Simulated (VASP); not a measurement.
Level of theory: PBE GGA, VASP's PBE PAW potentials (set 64) (plane waves; VASP).

A VASP calculation is set up with these files.

**KPOINTS**
```
Automatic mesh
0
Gamma
5 5 4
0 0 0
```

INCAR:
```
# general
SYSTEM =PbO
PREC   =Accurate
ENCUT  =520   # plane-wave cut-off (eV)
LREAL  =.FALSE.
LASPH  =.TRUE.   # aspherical one-centre terms

# electronic loop
EDIFF  =1E-6   # SCF stop (eV)
NELM   =100   # most electronic steps
ALGO   =Normal   # blocked Davidson
LMAXMIX=4

# smearing
ISMEAR =0   # Gaussian
SIGMA  =0.5   # width (eV)

# functional
GGA    =PE   # PBE

# ions
ISIF   =2   # forces and stress, cell fixed

# output
LWAVE  =.FALSE.
LCHARG =.FALSE.
```

**POSCAR**
```
PbO
1
    3.9687320000     0.0000000000     0.0000000000
    0.0000000000     3.9873450000     0.0000000000
    0.0000000000     0.0000000000     5.0422390000
Pb O
2 2
Direct
  0.5000000000   0.0000000000   0.7650000000
  0.0000000000   0.5000000000   0.2350000000
  0.5000000000   0.5000000000   0.0000000000
  0.0101980000   0.0000000000   0.0000000000
```

POTCAR, in this order: Pb_d O (PBE.64 set). Program: vasp_std.

Output of the run:

File OUTCAR:
```
 ion  position               nearest neighbor table
   1  0.500  0.000  0.765-   4 2.28   3 2.32   3 2.32   4 2.35   2 3.68   2 3.68   2 3.68   2 3.68
                             2 3.88   2 3.88   2 3.88   2 3.88
   2  0.000  0.500  0.235-   3 2.31   3 2.31   4 2.32   4 2.32   1 3.68   1 3.68   1 3.68   1 3.68
                             1 3.88   1 3.88   1 3.88   1 3.88
   3  0.500  0.500  0.000-   2 2.31   2 2.31   1 2.32   1 2.32
   4  0.010  0.000  0.000-   1 2.28   2 2.32   2 2.32   1 2.35
  LATTYP: Found a simple orthorhombic cell.
 ALAT       =     3.9687320000
 B/A-ratio  =     1.0046899110
 C/A-ratio  =     1.2704911796
 Subroutine PRICEL returns:
 Original cell was already a primitive cell.
 Subroutine GETGRP returns: Found  2 space group operations
The static configuration has the point symmetry C_1h.
The dynamic configuration has the point symmetry C_1h.
 Subroutine INISYM returns: Found  2 space group operations
 Subroutine IBZKPT returns following result:
 Found     33 irreducible k-points:

 Following reciprocal coordinates:
            Coordinates               Weight
  0.000000  0.000000  0.000000      1.000000
  0.200000  0.000000  0.000000      2.000000
  0.400000  0.000000  0.000000      2.000000
...
```

File OSZICAR:
```
       N       E                     dE             d eps       ncg     rms          rms(c)
DAV:   1     0.449969194354E+03    0.44997E+03   -0.20187E+04  1584   0.198E+03
DAV:   2     0.318049571751E+02   -0.41816E+03   -0.41114E+03  1696   0.495E+02
DAV:   3    -0.241832224076E+02   -0.55988E+02   -0.54737E+02  2136   0.192E+02
DAV:   4    -0.259965219929E+02   -0.18133E+01   -0.18122E+01  1776   0.399E+01
DAV:   5    -0.260635976051E+02   -0.67076E-01   -0.67070E-01  2224   0.729E+00    0.124E+01
DAV:   6    -0.215917805116E+02    0.44718E+01   -0.35529E+01  2536   0.463E+01    0.530E+00
DAV:   7    -0.214387129200E+02    0.15307E+00   -0.32052E+00  1992   0.136E+01    0.255E+00
DAV:   8    -0.214544491821E+02   -0.15736E-01   -0.92312E-01  2400   0.704E+00    0.138E+00
DAV:   9    -0.214151921929E+02    0.39257E-01   -0.24592E-01  2528   0.417E+00    0.247E-01
DAV:  10    -0.214176607535E+02   -0.24686E-02   -0.19368E-02  2008   0.968E-01    0.117E-01
DAV:  11    -0.214174478533E+02    0.21290E-03   -0.37088E-03  2648   0.518E-01    0.497E-02
DAV:  12    -0.214174761307E+02   -0.28277E-04   -0.33708E-04  1688   0.131E-01    0.524E-02
DAV:  13    -0.214174430092E+02    0.33122E-04   -0.28287E-04  2648   0.168E-01    0.923E-03
DAV:  14    -0.214174418027E+02    0.12065E-05   -0.28596E-05  2136   0.414E-02    0.508E-03
DAV:  15    -0.214174417887E+02    0.13943E-07   -0.56558E-06  1984   0.245E-02
   1 F= -.21417442E+02 E0= -.21416652E+02  d E =-.158031E-02
```

### OUTCAR
```
------------------------ aborting loop because EDIFF is reached ----------------------------------------
  FORCE on cell =-STRESS in cart. coord.  units (eV):
  Direction    XX          YY          ZZ          XY          YZ          ZX
  --------------------------------------------------------------------------------------
  Total        2.5226932      2.3137763      1.8995255      0.0000000      0.0000000     -0.1914261
  in kB       50.6542638     46.4593291     38.1414062      0.0000000      0.0000000     -3.8437285
  external PRESSURE =      45.0849997 kB  Pullay stress =       0.0000000 kB
  volume of cell :       79.79
      direct lattice vectors                 reciprocal lattice vectors
     3.968732000  0.000000000  0.000000000     0.251969647  0.000000000  0.000000000
     0.000000000  3.987345000  0.000000000     0.000000000  0.250793448  0.000000000
     0.000000000  0.000000000  5.042239000     0.000000000  0.000000000  0.198324593
 POSITION                                       TOTAL-FORCE (eV/Angst)
 -----------------------------------------------------------------------------------
      1.98437      0.00000      3.85731         0.151170      0.000000     -0.425963
      0.00000      1.99367      1.18493         0.017063      0.000000      0.409894
      1.98437      1.99367      0.00000         0.129805      0.000000     -0.040852
      0.04047      0.00000      0.00000        -0.298038      0.000000      0.056921
 -----------------------------------------------------------------------------------
    total drift:                               -0.000036      0.000000     -0.000012
  FREE ENERGIE OF THE ION-ELECTRON SYSTEM (eV)
  ---------------------------------------------------
  free  energy   TOTEN  =       -21.4174417887 eV

  energy  without entropy=      -21.4158614805  energy(sigma->0) =      -21.41665163
```
(Selected blocks of OUTCAR.)

The compound is PbO in a distorted litharge structure: a and b differ slightly, where litharge is tetragonal, and one O atom is moved 0.04 Å along x off its site. The cell was not relaxed at this level. The run is one of a series of settings (SIGMA = 0.5 against the base run), some of them coarse on purpose.
